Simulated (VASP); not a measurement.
# Mg2Rh (Fm-3m) in VASP: single point with r2SCAN

Aim: the single point of Mg2Rh with r2SCAN.

All numbers are computed with VASP 6.6.1; they aren't measurements. Logs are shortened: lines on timing, memory, paths and dates and some standing lists are left out, and cuts for length are marked.

## (1) The cell of the first run

It takes space group Fm-3m (No. 225, cubic). Conventional cell: a = 6.155 Å, b = 6.155 Å, c = 6.155 Å, α = 90.00°, β = 90.00°, γ = 90.00°. Rh (site symmetry m-3m) has 8 Mg at 2.67 Å within 3.5 Å. Within 3.5 Å of Mg (site symmetry -43m) lie 4 Rh at 2.67 Å and 6 Mg at 3.08 Å.

## (2) Single point, r2SCAN

POSCAR reads:

```
Mg2Rh
1.0
    0.0000000000      3.0776274742      3.0776274742
    3.0776274742      0.0000000000      3.0776274742
    3.0776274742      3.0776274742      0.0000000000
Rh Mg
1 2
Direct
    0.0000000000      0.0000000000      0.0000000000
    0.2500000000      0.2500000000      0.2500000000
    0.7500000000      0.7500000000      0.7500000000
```

INCAR.step1 reads:

```
SYSTEM = Mg2Rh
PREC = Accurate
ENCUT = 660
ISMEAR = -1
SIGMA = 0.1
LREAL = .FALSE.
LASPH = .TRUE.
NELM = 120
NBANDS = 16
GGA = PE
ALGO = Normal
EDIFF = 1E-5
LWAVE = .TRUE.
LCHARG = .FALSE.
GGA_COMPAT = .FALSE.
```

INCAR.step2 reads:

```
SYSTEM = Mg2Rh
PREC = Accurate
ENCUT = 660
EDIFF = 1E-6
ISMEAR = -1
SIGMA = 0.1
LREAL = .FALSE.
LASPH = .TRUE.
NELM = 120
ALGO = Normal
ISIF = 2
LWAVE = .FALSE.
LCHARG = .TRUE.
METAGGA = R2SCAN
LMIXTAU = .TRUE.
LELF = .TRUE.
LVHAR = .TRUE.
NBANDS = 16
ISTART = 1
GGA_COMPAT = .FALSE.
```

KPOINTS reads:

```
regular mesh
0
G
  6 6 6
  0 0 0
```

Potentials or basis: VASP PAW PBE potentials, release 64 (Rh_pv, Mg).

Run with:

```
$ cat potpaw_PBE.64/Rh_pv/POTCAR potpaw_PBE.64/Mg/POTCAR > POTCAR
$ cp INCAR.step1 INCAR
$ mpirun -np 1 vasp_std > vasp.out
$ cp INCAR.step2 INCAR
$ mpirun -np 1 vasp_std > vasp.out
```

OUTCAR:

```text
SYSTEM = Mg2Rh
   PREC = Accurate
   ENCUT = 660
   EDIFF = 1E-6
   ISMEAR = -1
   LREAL = .FALSE.
   LASPH = .TRUE.
   NELM = 120
   ISIF = 2
   METAGGA = R2SCAN
   ISTART = 1

 ion  position               nearest neighbor table
   1  0.000  0.000  0.000-   3 2.67   3 2.67   3 2.67   2 2.67   3 2.67   2 2.67   2 2.67   2 2.67

   2  0.250  0.250  0.250-   1 2.67   1 2.67   1 2.67   1 2.67   3 3.08   3 3.08   3 3.08   3 3.08
                             3 3.08   3 3.08
   3  0.750  0.750  0.750-   1 2.67   1 2.67   1 2.67   1 2.67   2 3.08   2 3.08   2 3.08   2 3.08
                             2 3.08   2 3.08

  LATTYP: Found a face centered cubic cell.
 ALAT       =     6.1552549484

  Lattice vectors:

 A1 = (   0.0000000000,   3.0776274742,   3.0776274742)
 A2 = (   3.0776274742,   0.0000000000,   3.0776274742)
 A3 = (   3.0776274742,   3.0776274742,   0.0000000000)

Analysis of symmetry for initial positions (statically):
=====================================================================
 Subroutine PRICEL returns:
 Original cell was already a primitive cell.

 Routine SETGRP: Setting up the symmetry group for a
 face centered cubic supercell.

 Subroutine GETGRP returns: Found 48 space group operations
 (whereof 48 operations were pure point group operations)
 out of a pool of 48 trial point group operations.

The static configuration has the point symmetry O_h .

Analysis of symmetry for dynamics (positions and initial velocities):
=====================================================================
 Subroutine PRICEL returns:
 Original cell was already a primitive cell.

 Routine SETGRP: Setting up the symmetry group for a
 face centered cubic supercell.

 Subroutine GETGRP returns: Found 48 space group operations
 (whereof 48 operations were pure point group operations)
 out of a pool of 48 trial point group operations.

The dynamic configuration has the point symmetry O_h .

 Subroutine INISYM returns: Found 48 space group operations
 (whereof 48 operations are pure point group operations),
 and found     1 'primitive' translations

----------------------------------------------------------------------------------------

                                     Primitive cell

  volume of cell :      58.3013

  direct lattice vectors                    reciprocal lattice vectors
     0.000000000  3.077627474  3.077627474    -0.162462808  0.162462808  0.162462808
     3.077627474  0.000000000  3.077627474     0.162462808 -0.162462808  0.162462808
     3.077627474  3.077627474  0.000000000     0.162462808  0.162462808 -0.162462808

  length of vectors
     4.352422514  4.352422514  4.352422514     0.281393837  0.281393837  0.281393837

  position of ions in fractional coordinates (direct lattice)
     0.000000000  0.000000000  0.000000000
     0.250000000  0.250000000  0.250000000
     0.750000000  0.750000000  0.750000000

  ion indices of the primitive-cell ions
   primitive index   ion index
                 1           1
                 2           2
                 3           3

----------------------------------------------------------------------------------------

 KPOINTS: regular mesh

Automatic generation of k-mesh.
 Grid dimensions read from file:
 generate k-points for:    6    6    6

 Generating k-lattice:

  Cartesian coordinates                     Fractional coordinates (reciprocal lattice)
    -0.027077135  0.027077135  0.027077135     0.166666667  0.000000000  0.000000000
     0.027077135 -0.027077135  0.027077135     0.000000000  0.166666667  0.000000000
     0.027077135  0.027077135 -0.027077135     0.000000000  0.000000000  0.166666667

  Length of vectors
     0.046898973  0.046898973  0.046898973

  Shift w.r.t. Gamma in fractional coordinates (k-lattice)
     0.000000000  0.000000000  0.000000000

 Subroutine IBZKPT returns following result:
 ===========================================

 Found     16 irreducible k-points:

 Following reciprocal coordinates:
            Coordinates               Weight
  0.000000  0.000000  0.000000      1.000000
  0.166667  0.000000  0.000000      8.000000
  0.333333  0.000000  0.000000      8.000000
  0.500000  0.000000  0.000000      4.000000
  0.166667  0.166667  0.000000      6.000000
  0.333333  0.166667  0.000000     24.000000
[... 8 lines left out ...]
 -0.333333  0.333333  0.166667     24.000000
 -0.333333  0.500000  0.166667     12.000000
   k-points           NKPTS =     16   k-points in BZ     NKDIM =     16   number of bands    NBANDS=     16
   number of dos      NEDOS =    301   number of ions     NIONS =      3
   total plane-waves  NPLWV =  46656
   dimension x,y,z NGX =    36 NGY =   36 NGZ =   36
   dimension x,y,z NGXF=    72 NGYF=   72 NGZF=   72
   ions per type =               1   2
   NGX,Y,Z   is equivalent  to a cutoff of  13.75, 13.75, 13.75 a.u.
   NGXF,Y,Z  is equivalent  to a cutoff of  27.50, 27.50, 27.50 a.u.
 SYSTEM =  Mg2Rh
   PREC   = accura    normal or accurate (medium, high low for compatibility)
   ISTART =      1    job   : 0-new  1-cont  2-samecut
   ICHARG =      0    charge: 1-file 2-atom 10-const
   ISPIN  =      1    spin polarized calculation?
   LNONCOLLINEAR =      F non collinear calculations
   LSORBIT =      F    spin-orbit coupling
   LASPH  =      T    aspherical Exc in radial PAW
   ENCUT  =  660.0 eV  48.51 Ry    6.96 a.u.   9.12  9.12  9.12*2*pi/ulx,y,z
   NELM   =    120;   NELMIN=  2; NELMDL=  0     # of ELM steps
   EDIFF  = 0.1E-05   stopping-criterion for ELM
   LREAL  =      F    real-space projection
   EDIFFG = 0.1E-04   stopping-criterion for IOM
   NSW    =      0    number of steps for IOM
   IBRION =     -1    ionic relax: 0-MD 1-quasi-New 2-CG
   NFREE  =      0    steps in history (QN), initial steepest desc. (CG)
   ISIF   =      2    stress and relaxation
   ISYM   =      2    0-nonsym 1-usesym 2-fastsym
   POTIM  = 0.5000    time-step for ionic-motion
   TEBEG  =    0.0;   TEEND  =   0.0 temperature during run
   PSTRESS=    0.0 pullay stress
   NELECT =      19.0000    total number of electrons
   NUPDOWN=      -1.0000    fix difference up-down
   EMIN   =  10.00;   EMAX   =-10.00  energy-range for DOS
   EFERMI =   0.00;   METHOD = LEGACY
   ISMEAR =    -1;   SIGMA  =   0.10  broadening in eV -4-tet -1-fermi 0-gaus
   EFERMI_NEDOS =   21; number of points for ismear=-14 and -15
   IALGO  =     38    algorithm
   IMIX   =      4    mixing-type and parameters
     AMIX     =   0.40;   BMIX     =  1.00
     AMIX_MAG =   1.60;   BMIX_MAG =  1.00
  volume/ion in A,a.u.               =      19.43       131.15
  Fermi-wavevector in a.u.,A,eV,Ry     =   1.126592  2.128950 17.268643  1.269209
  Thomas-Fermi vector in A             =   2.263274
   LORBIT       =      0    0 simple, 1 ext, 2 COOP (PROOUT), +10 PAW based schemes
   METAGGA = R2SCAN    functional components
   LHFCALC =     F    Hartree Fock is set to
   AEXX    =    0.0000 exact exchange contribution
   IVDW    =     0    specifies the selected vdW correction
   LEPSILON=     F    determine dielectric tensor
   LRPA    =     F    only Hartree local field effects (RPA)
 non-spin polarized calculation
  energy-cutoff  :      660.00
  volume of cell :       58.30
 maximum number of plane-waves:      2272
   NGX = 19   NGY = 19   NGZ = 19

 number of electron      19.0000000 magnetization

 Free energy of the ion-electron system (eV)
  ---------------------------------------------------
  ext. energy  EPLUGINS =         0.00000000
  ---------------------------------------------------
  free energy    TOTEN  =       -33.01334568 eV

  energy without entropy =      -32.98493664  energy(sigma->0) =      -32.99914116

 E-fermi :   3.7551     XC(G=0): -10.3686

 val. band max:        3.6913678203   @ k =  -0.3333   0.1667   0.0000
 cond. band min:       3.9018765431   @ k =  -0.3333   0.3333   0.0000
 fundamental gap:      0.2105087228
 Fermi energy:         3.7551441360

 k-point     1 :       0.0000    0.0000    0.0000
  band No.  band energies     occupation
      1     -42.6323      2.00000
      2     -42.6323      2.00000
      3     -42.6323      2.00000
      4      -2.7496      2.00000
      5       1.6567      2.00000
      6       1.6567      2.00000
[... 8 lines left out ...]
     15      11.6813      0.00000
     16      12.8829      0.00000

 k-point     2 :       0.1667    0.0000    0.0000
  band No.  band energies     occupation
      1     -42.6329      2.00000
      2     -42.6324      2.00000
      3     -42.6323      2.00000
      4      -2.3823      2.00000
      5       1.5576      2.00000
      6       1.7398      2.00000
[... 8 lines left out ...]
     15      12.2442      0.00000
     16      12.5024      0.00000

 k-point     3 :       0.3333    0.0000    0.0000
  band No.  band energies     occupation
      1     -42.6342      2.00000
      2     -42.6325      2.00000
      3     -42.6325      2.00000
      4      -1.3563      2.00000
      5       1.3080      2.00000
      6       1.8221      2.00000
[... 8 lines left out ...]
     15      11.3077      0.00000
     16      12.9310      0.00000

 k-point     4 :       0.5000    0.0000    0.0000
  band No.  band energies     occupation
      1     -42.6349      2.00000
      2     -42.6326      2.00000
      3     -42.6326      2.00000
      4      -0.3677      2.00000
      5       0.9403      2.00000
      6       1.8143      2.00000
[... 8 lines left out ...]
     15      11.0456      0.00000
     16      12.9032      0.00000

 k-point     5 :       0.1667    0.1667    0.0000
  band No.  band energies     occupation
      1     -42.6329      2.00000
      2     -42.6325      2.00000
      3     -42.6325      2.00000
      4      -2.2584      2.00000
      5       1.5046      2.00000
      6       1.8036      2.00000
[... 8 lines left out ...]
     15      13.6400      0.00000
     16      13.6400      0.00000

 k-point     6 :       0.3333    0.1667    0.0000
  band No.  band energies     occupation
      1     -42.6339      2.00000
      2     -42.6327      2.00000
      3     -42.6327      2.00000
      4      -1.4392      2.00000
      5       1.3369      2.00000
      6       1.8445      2.00000
[... 8 lines left out ...]
     15      12.8578      0.00000
     16      13.6032      0.00000
[... 115 lines left out ...]
 k-point    13 :       0.5000    0.5000    0.0000
  band No.  band energies     occupation
      1     -42.6350      2.00000
      2     -42.6332      2.00000
      3     -42.6332      2.00000
      4       0.5858      2.00000
      5       1.0735      2.00000
      6       1.6016      2.00000
[... 8 lines left out ...]
     15      14.3094      0.00000
     16      17.2170      0.00000

 k-point    14 :       0.5000    0.3333    0.1667
  band No.  band energies     occupation
      1     -42.6343      2.00000
      2     -42.6333      2.00000
      3     -42.6328      2.00000
      4      -0.4620      2.00000
      5       1.2319      2.00000
      6       1.6475      2.00000
[... 8 lines left out ...]
     15      12.2407      0.00000
     16      15.2240      0.00000

 k-point    15 :      -0.3333    0.3333    0.1667
  band No.  band energies     occupation
      1     -42.6343      2.00000
      2     -42.6337      2.00000
      3     -42.6330      2.00000
      4       0.5474      2.00000
      5       1.0626      2.00000
      6       1.5017      2.00000
[... 8 lines left out ...]
     15      13.2090      0.00000
     16      13.3215      0.00000

 k-point    16 :      -0.3333    0.5000    0.1667
  band No.  band energies     occupation
      1     -42.6345      2.00000
      2     -42.6336      2.00000
      3     -42.6332      2.00000
      4       0.9887      2.00000
      5       1.1258      2.00000
      6       1.3377      2.00000
[... 8 lines left out ...]
     15      13.0872      0.00000
     16      14.1576      0.00000

------------------------ aborting loop because EDIFF is reached ----------------------------------------

  FORCE on cell =-STRESS in cart. coord.  units (eV):
  Direction    XX          YY          ZZ          XY          YZ          ZX
  --------------------------------------------------------------------------------------
  -------------------------------------------------------------------------------------
  Total       -0.0747517     -0.0747517     -0.0747517     -0.0000000      0.0000000     -0.0000000
  in kB       -2.0542497     -2.0542497     -2.0542497     -0.0000000      0.0000000     -0.0000000
  external PRESSURE =      -2.0542497 kB  Pullay stress =       0.0000000 kB

 VOLUME and BASIS-vectors are now :
 -----------------------------------------------------------------------------
  energy-cutoff  :      660.00
  volume of cell :       58.30
      direct lattice vectors                 reciprocal lattice vectors
     0.000000000  3.077627474  3.077627474    -0.162462808  0.162462808  0.162462808
     3.077627474  0.000000000  3.077627474     0.162462808 -0.162462808  0.162462808
     3.077627474  3.077627474  0.000000000     0.162462808  0.162462808 -0.162462808

 POSITION                                       TOTAL-FORCE (eV/Angst)
 -----------------------------------------------------------------------------------
      0.00000      0.00000      0.00000         0.000000     -0.000000      0.000000
      1.53881      1.53881      1.53881        -0.000000      0.000000      0.000000
      4.61644      4.61644      4.61644         0.000000      0.000000     -0.000000
 -----------------------------------------------------------------------------------
    total drift:                               -0.000000      0.000000      0.000000

  FREE ENERGIE OF THE ION-ELECTRON SYSTEM (eV)
  ---------------------------------------------------
  free  energy   TOTEN  =       -33.0133456764 eV

  energy  without entropy=      -32.9849366396  energy(sigma->0) =      -32.99914116
```

Wall time 74 s (1 thread of Intel Xeon 8481C, shared host); peak memory 0.22 GiB.

What came out:

```
Free energy            : -33.0133 eV
Pressure               : -0.2 GPa
Band gap on the k mesh : zero (an odd number of electrons rules out a gap without spin polarisation)
```

Levels at points of the mesh, in eV from the Fermi level:
```tsv
k point	band 7	band 8	band 9	band 10	band 11	band 12
(0.00, 0.00, 0.00)	-2.10	-1.29	-1.29	5.72	5.72	5.72
(0.50, 0.00, 0.00)	-1.94	-1.09	-1.09	-0.88	3.94	3.94
(0.50, 0.50, 0.00)	-1.20	-1.20	-0.89	-0.51	1.36	1.36
```

Caveat: the PAW data sets were made with another functional, which shifts forces and pressure a little.

The gap in the log of VASP goes by the Fermi energy; the results here count the filled bands.